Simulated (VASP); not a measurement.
# CoGe (R-3m) in VASP: further runs

CoGe is run at these levels: PBEsol; tasks: single point.

Program: VASP 6.6.1. These are calculated values, not measurements. Logs are shortened: lines on timing, memory, paths and dates and some standing lists are left out, and cuts for length are marked.

## Step 1: The cell of the first run

It takes space group R-3m (No. 166, trigonal). The conventional cell has a = 2.791 Å, b = 2.791 Å, c = 10.911 Å, α = 90.00°, β = 90.00°, γ = 120.00°. Co (site symmetry -3m) has 6 Ge at 2.43 Å and 6 Co at 2.79 Å within 3.2 Å. Ge (site symmetry -3m) has 6 Co at 2.43 Å and 6 Ge at 2.79 Å within 3.2 Å.

## Step 2: Single point, PBEsol, collinear spin, ferromagnetic start

Contents of INCAR:

```
  PREC = Accurate
  ENCUT = 520
  EDIFF = 1E-7
  ISMEAR = 0
  SIGMA = 0.1
  LREAL = F
  LASPH = T
  NELM = 150
  ALGO = Normal
  ISIF = 2
  LWAVE = F
  LCHARG = F
  ISPIN = 2
  MAGMOM = 1.78 0.13
  LORBIT = 11
  NUPDOWN = 1.88
  LMAXMIX = 4
  GGA = PS
  NBANDS = 22
```

Contents of KPOINTS:

```
regular mesh
0
Gamma
  18 18 18
```

Contents of POSCAR:

```
CoGe
1.0
   -1.4418352157     -1.4418352157     -3.4155250292
   -1.4418352157     -3.4155250292     -1.4418352157
   -3.4155250292     -1.4418352157     -1.4418352157
Co Ge
1 1
Direct
    0.0000000000      0.0000000000      0.0000000000
    0.5000000000      0.5000000000      0.5000000000
```

Potentials or basis: VASP PAW PBE potentials, release 64 (Co, Ge_d).

Launch:

```
$ cat potpaw_PBE.64/Co/POTCAR potpaw_PBE.64/Ge_d/POTCAR > POTCAR
$ mpirun -np 1 vasp_std > vasp.out
```

OUTCAR:

```text
PREC = Accurate
   ENCUT = 520
   EDIFF = 1E-7
   ISMEAR = 0
   LREAL = F
   LASPH = T
   NELM = 150
   ISIF = 2
   ISPIN = 2
   LORBIT = 11
   NUPDOWN = 1.88
   GGA = PS

 ion  position               nearest neighbor table
   1  0.000  0.000  0.000-   2 2.43   2 2.43   2 2.43   2 2.43   2 2.43   2 2.43
   2  0.500  0.500  0.500-   1 2.43   1 2.43   1 2.43   1 2.43   1 2.43   1 2.43

  LATTYP: Found a trigonal (rhomboedric) cell.
 ALAT       =     3.9778874800
 COS(alpha) =     0.7538199755

  Lattice vectors:

 A1 = (  -1.4418352157,  -1.4418352157,  -3.4155250292)
 A2 = (  -1.4418352157,  -3.4155250292,  -1.4418352157)
 A3 = (  -3.4155250292,  -1.4418352157,  -1.4418352157)

Analysis of symmetry for initial positions (statically):
=====================================================================
 Subroutine PRICEL returns:
 Original cell was already a primitive cell.

 Routine SETGRP: Setting up the symmetry group for a
 trigonal (rhombohedral) supercell.

 Subroutine GETGRP returns: Found 12 space group operations
 (whereof 12 operations were pure point group operations)
 out of a pool of 12 trial point group operations.

The static configuration has the point symmetry D_3d.

Analysis of symmetry for dynamics (positions and initial velocities):
=====================================================================
 Subroutine PRICEL returns:
 Original cell was already a primitive cell.

 Routine SETGRP: Setting up the symmetry group for a
 trigonal (rhombohedral) supercell.

 Subroutine GETGRP returns: Found 12 space group operations
 (whereof 12 operations were pure point group operations)
 out of a pool of 12 trial point group operations.

The dynamic configuration has the point symmetry D_3d.

Analysis of structural, dynamic, and magnetic symmetry:
=====================================================================
 Subroutine PRICEL returns:
 Original cell was already a primitive cell.

 Routine SETGRP: Setting up the symmetry group for a
 trigonal (rhombohedral) supercell.

 Subroutine GETGRP returns: Found 12 space group operations
 (whereof 12 operations were pure point group operations)
 out of a pool of 12 trial point group operations.

The overall configuration has the point symmetry D_3d.

 Subroutine INISYM returns: Found 12 space group operations
 (whereof 12 operations are pure point group operations),
 and found     1 'primitive' translations

----------------------------------------------------------------------------------------

                                     Primitive cell

  volume of cell :      24.5382

  direct lattice vectors                    reciprocal lattice vectors
    -1.441835216 -1.441835216 -3.415525029     0.115971599  0.115971599 -0.390693630
    -1.441835216 -3.415525029 -1.441835216     0.115971599 -0.390693630  0.115971599
    -3.415525029 -1.441835216 -1.441835216    -0.390693630  0.115971599  0.115971599

  length of vectors
     3.977887480  3.977887480  3.977887480     0.423722003  0.423722003  0.423722003

  position of ions in fractional coordinates (direct lattice)
     0.000000000  0.000000000  0.000000000
     0.500000000  0.500000000  0.500000000

  ion indices of the primitive-cell ions
   primitive index   ion index
                 1           1
                 2           2

----------------------------------------------------------------------------------------

 KPOINTS: regular mesh

Automatic generation of k-mesh.
 Grid dimensions read from file:
 generate k-points for:   18   18   18

 Generating k-lattice:

  Cartesian coordinates                     Fractional coordinates (reciprocal lattice)
     0.006442867  0.006442867 -0.021705202     0.055555556  0.000000000  0.000000000
     0.006442867 -0.021705202  0.006442867     0.000000000  0.055555556  0.000000000
    -0.021705202  0.006442867  0.006442867     0.000000000  0.000000000  0.055555556

  Length of vectors
     0.023540111  0.023540111  0.023540111

  Shift w.r.t. Gamma in fractional coordinates (k-lattice)
     0.000000000  0.000000000  0.000000000

 Subroutine IBZKPT returns following result:
 ===========================================

 Found    580 irreducible k-points:

 Following reciprocal coordinates:
            Coordinates               Weight
  0.000000  0.000000  0.000000      1.000000
  0.055556  0.000000  0.000000      6.000000
  0.111111  0.000000  0.000000      6.000000
  0.166667  0.000000  0.000000      6.000000
  0.222222  0.000000  0.000000      6.000000
  0.277778 -0.000000 -0.000000      6.000000
[... 16 lines left out ...]
 -0.277778  0.055556  0.000000     12.000000
 -0.222222  0.055556  0.000000     12.000000
 [... further k-points ...]
   k-points           NKPTS =    580   k-points in BZ     NKDIM =    580   number of bands    NBANDS=     22
   number of dos      NEDOS =    301   number of ions     NIONS =      2
   total plane-waves  NPLWV =  27000
   dimension x,y,z NGX =    30 NGY =   30 NGZ =   30
   dimension x,y,z NGXF=    60 NGYF=   60 NGZF=   60
   ions per type =               1   1
   NGX,Y,Z   is equivalent  to a cutoff of  12.54, 12.54, 12.54 a.u.
   NGXF,Y,Z  is equivalent  to a cutoff of  25.08, 25.08, 25.08 a.u.
 SYSTEM =  unknown system
   PREC   = accura    normal or accurate (medium, high low for compatibility)
   ISTART =      0    job   : 0-new  1-cont  2-samecut
   ICHARG =      2    charge: 1-file 2-atom 10-const
   ISPIN  =      2    spin polarized calculation?
   LNONCOLLINEAR =      F non collinear calculations
   LSORBIT =      F    spin-orbit coupling
   LASPH  =      T    aspherical Exc in radial PAW
   ENCUT  =  520.0 eV  38.22 Ry    6.18 a.u.   7.40  7.40  7.40*2*pi/ulx,y,z
   NELM   =    150;   NELMIN=  2; NELMDL= -5     # of ELM steps
   EDIFF  = 0.1E-06   stopping-criterion for ELM
   LREAL  =      F    real-space projection
   EDIFFG = 0.1E-05   stopping-criterion for IOM
   NSW    =      0    number of steps for IOM
   IBRION =     -1    ionic relax: 0-MD 1-quasi-New 2-CG
   NFREE  =      0    steps in history (QN), initial steepest desc. (CG)
   ISIF   =      2    stress and relaxation
   ISYM   =      2    0-nonsym 1-usesym 2-fastsym
   POTIM  = 0.5000    time-step for ionic-motion
   TEBEG  =    0.0;   TEEND  =   0.0 temperature during run
   PSTRESS=    0.0 pullay stress
   NELECT =      23.0000    total number of electrons
   NUPDOWN=       1.8800    fix difference up-down
   EMIN   =  10.00;   EMAX   =-10.00  energy-range for DOS
   EFERMI =   0.00;   METHOD = LEGACY
   ISMEAR =     0;   SIGMA  =   0.10  broadening in eV -4-tet -1-fermi 0-gaus
   EFERMI_NEDOS =   21; number of points for ismear=-14 and -15
   IALGO  =     38    algorithm
   IMIX   =      4    mixing-type and parameters
     AMIX     =   0.40;   BMIX     =  1.00
     AMIX_MAG =   1.60;   BMIX_MAG =  1.00
  volume/ion in A,a.u.               =      12.27        82.80
  Fermi-wavevector in a.u.,A,eV,Ry     =   1.602150  3.027624 34.924581  2.566884
  Thomas-Fermi vector in A             =   2.699016
   LORBIT       =     11    0 simple, 1 ext, 2 COOP (PROOUT), +10 PAW based schemes
   GGA     = PS    functional components
   LHFCALC =     F    Hartree Fock is set to
   AEXX    =    0.0000 exact exchange contribution
   IVDW    =     0    specifies the selected vdW correction
   LEPSILON=     F    determine dielectric tensor
   LRPA    =     F    only Hartree local field effects (RPA)
 spin polarized calculation
 Gauss-broadening in eV      SIGMA  =   0.10
  energy-cutoff  :      520.00
  volume of cell :       24.54
 maximum number of plane-waves:       679
 NGX is ok and might be reduce to    30
   NGX = 15   NGY = 15   NGZ = 15

 number of electron      23.0000008 magnetization       1.8800001

 Free energy of the ion-electron system (eV)
  ---------------------------------------------------
  ext. energy  EPLUGINS =         0.00000000
  ---------------------------------------------------
  free energy    TOTEN  =       -12.31315119 eV

  energy without entropy =      -12.30322688  energy(sigma->0) =      -12.30818904

 E-fermi :   9.7222     XC(G=0): -13.3093

 val. band max:       11.3022217971   @ k =   0.3889   0.1111  -0.0000
 cond. band min:       9.7225000199   @ k =  -0.0556   0.2222   0.0556
 fundamental gap:     -1.5797217772
 Fermi energy:        11.3299070600

 spin component 1

 k-point     1 :       0.0000    0.0000    0.0000
  band No.  band energies     occupation
      1     -14.2091      1.00000
      2     -14.2091      1.00000
      3     -14.1295      1.00000
      4     -14.0416      1.00000
      5     -14.0416      1.00000
      6      -3.7350      1.00000
[... 14 lines left out ...]
     21      29.6159      0.00000
     22      29.6159      0.00000

 k-point     2 :       0.0556    0.0000    0.0000
  band No.  band energies     occupation
      1     -14.2102      1.00000
      2     -14.2040      1.00000
      3     -14.1260      1.00000
      4     -14.0444      1.00000
      5     -14.0421      1.00000
      6      -3.6514      1.00000
[... 14 lines left out ...]
     21      28.6884      0.00000
     22      29.0524      0.00000

 k-point     3 :       0.1111    0.0000    0.0000
  band No.  band energies     occupation
      1     -14.2139      1.00000
      2     -14.1896      1.00000
      3     -14.1154      1.00000
      4     -14.0524      1.00000
      5     -14.0436      1.00000
      6      -3.4007      1.00000
[... 14 lines left out ...]
     21      29.5495      0.00000
     22      30.9387      0.00000
[... 476 lines left out ...]
 k-point    23 :      -0.2778    0.0556    0.0000
  band No.  band energies     occupation
      1     -14.2424      1.00000
      2     -14.1029      1.00000
      3     -14.1027      1.00000
      4     -14.0541      1.00000
      5     -14.0384      1.00000
      6      -1.2183      1.00000
[... 14 lines left out ...]
     21      32.2669      0.00000
     22      36.5566      0.00000

 k-point    24 :      -0.2222    0.0556    0.0000
  band No.  band energies     occupation
      1     -14.2324      1.00000
      2     -14.1297      1.00000
      3     -14.0878      1.00000
      4     -14.0624      1.00000
      5     -14.0504      1.00000
      6      -2.0290      1.00000
[... 14 lines left out ...]
     21      31.8808      0.00000
     22      34.7874      0.00000

 [... further k-points ...]

 spin component 2

 k-point     1 :       0.0000    0.0000    0.0000
  band No.  band energies     occupation
      1     -14.1604      1.00000
      2     -14.1604      1.00000
      3     -14.0933      1.00000
      4     -14.0020      1.00000
      5     -14.0020      1.00000
      6      -3.4658      1.00000
[... 14 lines left out ...]
     21      30.1036      0.00000
     22      30.1036      0.00000

 k-point     2 :       0.0556    0.0000    0.0000
  band No.  band energies     occupation
      1     -14.1615      1.00000
      2     -14.1555      1.00000
      3     -14.0899      1.00000
      4     -14.0047      1.00000
      5     -14.0025      1.00000
      6      -3.3820      1.00000
[... 14 lines left out ...]
     21      29.1025      0.00000
     22      29.5143      0.00000

 k-point     3 :       0.1111    0.0000    0.0000
  band No.  band energies     occupation
      1     -14.1653      1.00000
      2     -14.1413      1.00000
      3     -14.0796      1.00000
      4     -14.0125      1.00000
      5     -14.0040      1.00000
      6      -3.1309      1.00000
[... 14 lines left out ...]
     21      29.8876      0.00000
     22      31.2081      0.00000
[... 476 lines left out ...]
 k-point    23 :      -0.2778    0.0556    0.0000
  band No.  band energies     occupation
      1     -14.1934      1.00000
      2     -14.0620      1.00000
      3     -14.0562      1.00000
      4     -14.0151      1.00000
      5     -14.0035      1.00000
      6      -0.9430      1.00000
[... 14 lines left out ...]
     21      32.5976      0.00000
     22      36.8479      0.00000

 k-point    24 :      -0.2222    0.0556    0.0000
  band No.  band energies     occupation
      1     -14.1835      1.00000
      2     -14.0829      1.00000
      3     -14.0473      1.00000
      4     -14.0267      1.00000
      5     -14.0114      1.00000
      6      -1.7561      1.00000
[... 14 lines left out ...]
     21      32.2613      0.00000
     22      35.0977      0.00000

 [... further k-points ...]

------------------------ aborting loop because EDIFF is reached ----------------------------------------

  FORCE on cell =-STRESS in cart. coord.  units (eV):
  Direction    XX          YY          ZZ          XY          YZ          ZX
  --------------------------------------------------------------------------------------
  -------------------------------------------------------------------------------------
  Total        2.0066511      2.0066511      2.0066511      0.3844905      0.3844905      0.3844905
  in kB      131.0205943    131.0205943    131.0205943     25.1046017     25.1046017     25.1046017
  external PRESSURE =     131.0205943 kB  Pullay stress =       0.0000000 kB

 VOLUME and BASIS-vectors are now :
 -----------------------------------------------------------------------------
  energy-cutoff  :      520.00
  volume of cell :       24.54
      direct lattice vectors                 reciprocal lattice vectors
    -1.441835216 -1.441835216 -3.415525029     0.115971599  0.115971599 -0.390693630
    -1.441835216 -3.415525029 -1.441835216     0.115971599 -0.390693630  0.115971599
    -3.415525029 -1.441835216 -1.441835216    -0.390693630  0.115971599  0.115971599

 POSITION                                       TOTAL-FORCE (eV/Angst)
 -----------------------------------------------------------------------------------
      0.00000      0.00000      0.00000         0.000000      0.000000     -0.000000
     -3.14960     -3.14960     -3.14960        -0.000000     -0.000000      0.000000
 -----------------------------------------------------------------------------------
    total drift:                               -0.000000     -0.000000     -0.000000

  FREE ENERGIE OF THE ION-ELECTRON SYSTEM (eV)
  ---------------------------------------------------
  free  energy   TOTEN  =       -12.3131511909 eV

  energy  without entropy=      -12.3032268849  energy(sigma->0) =      -12.30818904

 total charge

# of ion       s       p       d       tot
------------------------------------------
    1        0.434   0.512   7.389   8.334
    2        1.151   1.273  10.123  12.547
--------------------------------------------------
tot          1.584   1.785  17.511  20.881

 magnetization (x)

# of ion       s       p       d       tot
------------------------------------------
    1        0.036   0.056   1.544   1.636
    2        0.052   0.085   0.021   0.157
--------------------------------------------------
tot          0.087   0.141   1.565   1.793
```

It took 13 min on 1 thread of Intel Xeon 6975P-C (Granite Rapids), shared host; peak memory 0.58 GiB.

What came out:

- Free energy: -12.3132 eV
- Pressure: 13.1 GPa
- Net moment: 1.88 μB per cell
- Site moments: Co +1.64; Ge +0.16 μB
- Valence electrons inside the program's atomic spheres: Co 8.33; Ge 12.55

Caveat: the cell stands under pressure; the PAW data sets were made with another functional, which shifts forces and pressure a little; the total moment is fixed, so each spin has its own Fermi level.

[end of part 1 of 2]
